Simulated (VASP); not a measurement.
Here is a VASP 6.6.1 calculation.

The input POSCAR:

```
Tl2CrS4
1.0
    5.3027180000      3.0549000000      0.0264870000
   -1.7696230000      3.0584510000      0.0412460000
    1.7523320000      1.1078560000      7.2331530000
Tl S Cr
2 4 1
Direct
    0.3284720000      0.4480690000      0.5081130000
    0.8306140000      0.9672020000      0.4959220000
    0.1337190000      0.5151570000      0.1759060000
    0.6393230000      0.9567070000      0.1452280000
    0.4175450000      0.9556670000      0.8007730000
    0.8766020000      0.5047380000      0.8081470000
    0.9788930000      0.9460170000      0.0110220000
```

File INCAR.step1:

```
SYSTEM = Tl2CrS4
PREC     = Accurate       ! precision mode
ENCUT    = 520            ! plane-wave cutoff, eV
ISMEAR   = -1             ! smearing method
SIGMA    = 0.0159         ! smearing width, eV
LREAL    = .False.        ! projectors in reciprocal space
LASPH    = .True.         ! aspherical terms in the spheres
NELM     = 100            ! most SCF steps
NBANDS   = 40             ! bands
GGA      = PE             ! functional
ALGO     = Normal         ! electronic algorithm
EDIFF    = 1E-4           ! SCF threshold, eV
LWAVE    = .True.         ! write WAVECAR
LCHARG   = .False.        ! write CHGCAR
```

Contents of INCAR.step2:

```
SYSTEM = Tl2CrS4
PREC     = Accurate       ! precision mode
ENCUT    = 520            ! plane-wave cutoff, eV
EDIFF    = 1E-6           ! SCF threshold, eV
ISMEAR   = -1             ! smearing method
SIGMA    = 0.0159         ! smearing width, eV
LREAL    = .False.        ! projectors in reciprocal space
LASPH    = .True.         ! aspherical terms in the spheres
NELM     = 100            ! most SCF steps
ALGO     = Normal         ! electronic algorithm
ISIF     = 2              ! what is computed and relaxed
LWAVE    = .False.        ! write WAVECAR
LCHARG   = .True.         ! write CHGCAR
METAGGA  = R2SCAN         ! meta-GGA
LMIXTAU  = .True.       
LELF     = .True.         ! ELF
LVHAR    = .True.       
NBANDS   = 40             ! bands
ISTART   = 1
```

KPOINTS

```
Automatic mesh
0
Gamma
  3 5 3
  0 0.5 0
```

Potentials or basis: VASP PAW PBE potentials, release 64 (Tl_d, S, Cr_pv).

Run with:

```sh
$ cat potpaw_PBE.64/Tl_d/POTCAR potpaw_PBE.64/S/POTCAR potpaw_PBE.64/Cr_pv/POTCAR > POTCAR
$ cp INCAR.step1 INCAR
$ mpirun -np 1 vasp_std > vasp.out
$ cp INCAR.step2 INCAR
$ mpirun -np 1 vasp_std > vasp.out
```

**Question.** Estimate the largest force.

**Answer.** 1.877 eV/Å.

**Question.** Estimate the band gap on the k mesh.

**Answer.** None (metal or under the smearing width).

Stress tensor (GPa, compression positive):
```
-3.05  0.33 -1.12
 0.33 -3.86 -1.29
-1.12 -1.29 -2.62
```

Caveat: the PAW data sets were made with another functional, which shifts forces and pressure a little; the run has no spin polarisation. With open d or f shells a metallic result of r2SCAN can be an artefact of self-interaction; +U or a hybrid may open a gap.

Cost: the r2SCAN single point behind this (7 atoms in its input) took 21 min of wall time on one MPI rank of AMD EPYC 7R13 (Zen 3). The host was shared with other jobs, which can slow a run.
